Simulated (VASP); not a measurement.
Output of a VASP run:

File OSZICAR:
```
       N       E                     dE             d eps       ncg     rms          rms(c)
DAV:   1     0.861569961316E+03    0.86157E+03   -0.27761E+04  3968   0.216E+03
DAV:   2     0.124080333668E+03   -0.73749E+03   -0.71406E+03  4200   0.642E+02
DAV:   3    -0.280259536494E+02   -0.15211E+03   -0.14443E+03  4634   0.273E+02
DAV:   4    -0.392726777240E+02   -0.11247E+02   -0.11036E+02  4524   0.760E+01
DAV:   5    -0.397836001691E+02   -0.51092E+00   -0.50915E+00  5344   0.159E+01    0.127E+01
DAV:   6    -0.349363925201E+02    0.48472E+01   -0.19943E+01  6024   0.479E+01    0.432E+00
DAV:   7    -0.349966861839E+02   -0.60294E-01   -0.27841E+00  4504   0.969E+00    0.275E+00
DAV:   8    -0.349855806658E+02    0.11106E-01   -0.57024E-01  5764   0.554E+00    0.112E+00
DAV:   9    -0.349594899575E+02    0.26091E-01   -0.10218E-01  5682   0.320E+00    0.305E-01
DAV:  10    -0.349611860332E+02   -0.16961E-02   -0.17734E-02  4578   0.103E+00    0.123E-01
DAV:  11    -0.349614910307E+02   -0.30500E-03   -0.19985E-03  5562   0.326E-01    0.769E-02
DAV:  12    -0.349616844562E+02   -0.19343E-03   -0.17002E-04  5366   0.147E-01    0.349E-02
DAV:  13    -0.349616856168E+02   -0.11606E-05   -0.79058E-05  5764   0.872E-02    0.104E-02
DAV:  14    -0.349616859887E+02   -0.37193E-06   -0.25274E-05  5222   0.487E-02    0.509E-03
DAV:  15    -0.349616859990E+02   -0.10244E-07   -0.19674E-06  3820   0.117E-02
   1 F= -.34961686E+02 E0= -.34961686E+02  d E =-.738627E-12  mag=    -0.0000    -0.0000    -0.0000
       N       E                     dE             ncg
       N       E                     dE             ncg
```

### OUTCAR
```
------------------------ aborting loop because EDIFF is reached ----------------------------------------
  FORCE on cell =-STRESS in cart. coord.  units (eV):
  Direction    XX          YY          ZZ          XY          YZ          ZX
  --------------------------------------------------------------------------------------
  Total        0.1447799      0.1447799      0.2394729      0.0000000      0.0000000      0.0000000
  in kB        2.6994774      2.6994774      4.4650654      0.0000000      0.0000000      0.0000000
  external PRESSURE =       3.2880068 kB  Pullay stress =       0.0000000 kB
  volume of cell :       85.93
      direct lattice vectors                 reciprocal lattice vectors
     3.734141953  0.000000000  0.000000000     0.267799139  0.000000000  0.000000000
     0.000000000  3.734141953  0.000000000     0.000000000  0.267799139  0.000000000
     0.000000000  0.000000000  6.162508150     0.000000000  0.000000000  0.162271591
 POSITION                                       TOTAL-FORCE (eV/Angst)
 -----------------------------------------------------------------------------------
      0.00000      1.86707      4.86476         0.000000     -0.000000     -0.118841
      1.86707      0.00000      1.29775        -0.000000     -0.000000      0.118841
      0.00000      0.00000      0.00000         0.000000     -0.000000      0.000000
      1.86707      1.86707      0.00000         0.000000      0.000000      0.000000
      1.86707      0.00000      4.00472        -0.000000      0.000000      0.024601
      0.00000      1.86707      2.15778         0.000000     -0.000000     -0.024601
 -----------------------------------------------------------------------------------
    total drift:                                0.000000      0.000000      0.000000
  FREE ENERGIE OF THE ION-ELECTRON SYSTEM (eV)
  ---------------------------------------------------
  free  energy   TOTEN  =       -34.9616859990 eV

  energy  without entropy=      -34.9616859990  energy(sigma->0) =      -34.96168600

 Ion:    1  E_soc:     -0.9843167

 Ion:    2  E_soc:     -0.9843167

 Ion:    3  E_soc:     -0.0008408

 Ion:    4  E_soc:     -0.0008408

 Ion:    5  E_soc:     -0.0003692

 Ion:    6  E_soc:     -0.0003692
```
(Selected blocks of OUTCAR.)

### POSCAR
```
BiOF
1
    3.7341419527     0.0000000000    -0.0000000000
    0.0000000000     3.7341419527     0.0000000000
   -0.0000000000     0.0000000000     6.1625081498
Bi O F
2 2 2
Direct
  1.0000000000   0.5000000000   0.7894115973
  0.5000000000   0.0000000000   0.2105884027
  1.0000000000   1.0000000000   0.0000000000
  0.5000000000   0.5000000000   0.0000000000
  0.5000000000   0.0000000000   0.6498529200
  0.0000000000   0.5000000000   0.3501470800
```

Task: Write an INCAR and KPOINTS that could have produced this output.

Result: Several could match; the one computed here: the input of the run itself, PBEsol GGA with spin-orbit coupling, plane waves, VASP's PBE PAW potentials (set 64).

### KPOINTS
```
kpoints
0
G
6 6 4
0 0 0
```

**INCAR**
```
SYSTEM = BiOF
PREC = Accurate
ENCUT = 520
EDIFF = 1E-6
NELM = 100
ALGO = Normal
LREAL = .FALSE.
LASPH = .TRUE.
ISMEAR = 0
SIGMA = 0.05
GGA = PS
LMAXMIX = 4
LWAVE = .FALSE.
LCHARG = .FALSE.
LSORBIT = .TRUE.
MAGMOM = 0 0 0 0 0 0 0 0 0 0 0 0 0 0 0 0 0 0
GGA_COMPAT = .FALSE.
```

### KPOINTS_OPT
```
k-points along high-symmetry lines
5
Line-mode
Reciprocal
  0.000000   0.000000   0.000000 ! GAMMA
  0.000000   0.500000   0.000000 ! X

  0.000000   0.500000   0.000000 ! X
  0.500000   0.500000   0.000000 ! M

  0.500000   0.500000   0.000000 ! M
  0.000000   0.000000   0.000000 ! GAMMA

  0.000000   0.000000   0.000000 ! GAMMA
  0.000000   0.000000   0.500000 ! Z

  0.000000   0.000000   0.500000 ! Z
  0.000000   0.500000   0.500000 ! R

  0.000000   0.500000   0.500000 ! R
  0.500000   0.500000   0.500000 ! A

  0.500000   0.500000   0.500000 ! A
  0.000000   0.000000   0.500000 ! Z

  0.000000   0.500000   0.000000 ! X
  0.000000   0.500000   0.500000 ! R

  0.500000   0.500000   0.000000 ! M
  0.500000   0.500000   0.500000 ! A
```

POTCAR, in this order: Bi_d O F (PBE.64 set). Program: vasp_ncl.

The structure comes from a computed database's BiOF entry (P4/nmm); how it stands against other phases isn't given here. It was relaxed first.
